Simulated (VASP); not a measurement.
Here is the system:

```
Cu16S
1.0
    5.13572     0.00000     0.00000
    0.00000     5.13572     0.00000
    0.00000     0.00000    19.53065
Cu S
16 1
Cartesian
  1.28393   1.28393   7.04170
  3.85179   1.28393   7.04170
  1.28393   3.85179   7.04170
  3.85179   3.85179   7.04170
  0.00000   0.00000   8.85744
  2.56786   0.00000   8.85744
  0.00000   2.56786   8.85744
  2.56786   2.56786   8.85744
  1.28393   1.28393  10.67321
  3.85179   1.28393  10.67321
  1.28393   3.85179  10.67321
  3.85179   3.85179  10.67321
  0.00000   0.00000  12.48895
  2.56786   0.00000  12.48895
  0.00000   2.56786  12.48895
  2.56786   2.56786  12.48895
  1.28393   0.00000  14.27704
```

The numbers are results of PBE GGA, VASP's PBE PAW potentials (set 64) (plane waves; VASP), not measurements. Settings: PREC = Normal, EDIFF = 1E-5, 400 eV cut-off, 5×5×1 Γ-centred mesh, first-order Methfessel-Paxton smearing of 0.10 eV, potentials Cu S.

Q: The ions are relaxed. Give the cell that the relaxation ends in.

A: 
```
Cu16S
1.0
    5.13572     0.00000     0.00000
    0.00000     5.13572     0.00000
    0.00000     0.00000    19.53065
Cu S
16 1
Direct
  0.25000   0.24849   0.36287
  0.75000   0.24793   0.36335
  0.25000   0.75151   0.36287
  0.75000   0.75207   0.36335
  0.00032   0.00000   0.45335
  0.49968   0.00000   0.45335
  0.99972   0.50000   0.45282
  0.50028   0.50000   0.45282
  0.25000   0.25080   0.54602
  0.75000   0.25071   0.54692
  0.25000   0.74920   0.54602
  0.75000   0.74929   0.54692
  0.98936   0.00000   0.63889
  0.51064   0.00000   0.63889
  0.99984   0.50000   0.63880
  0.50016   0.50000   0.63880
  0.25000   0.00000   0.72496
```

Q: How much energy does the relaxation gain?

A: The energy (σ→0) changes by -5.2 meV/atom, in 12 ionic steps.

| step | E(σ→0) (eV) | max force (eV/Å) | pressure (GPa) | volume (Å³) |
|---|---|---|---|---|
| 1 | -59.8456 | 0.835 | -1.70 | 515.13 |
| 2 | -59.8975 | 0.304 | -1.57 | 515.13 |
| 3 | -59.9098 | 0.434 | -1.38 | 515.13 |
| 4 | -59.9246 | 0.093 | -1.39 | 515.13 |
| 5 | -59.9252 | 0.153 | -1.29 | 515.13 |
| 6 | -59.9283 | 0.096 | -1.26 | 515.13 |
| 7 | -59.9305 | 0.109 | -1.13 | 515.13 |
| 8 | -59.9327 | 0.081 | -1.11 | 515.13 |
| 9 | -59.9337 | 0.080 | -1.05 | 515.13 |
| 10 | -59.9344 | 0.078 | -0.94 | 515.13 |
| 11 | -59.9344 | 0.052 | -0.97 | 515.13 |
| 12 | -59.9346 | 0.015 | -0.93 | 515.13 |

The cell is a thin slab with vacuum, built from Cu (fcc): (100) face, S adsorbed on the bridge site. Symmetry holds the S atom above the bridge during the relaxation, so this isn't the stable adsorption site, which is the fourfold hollow.
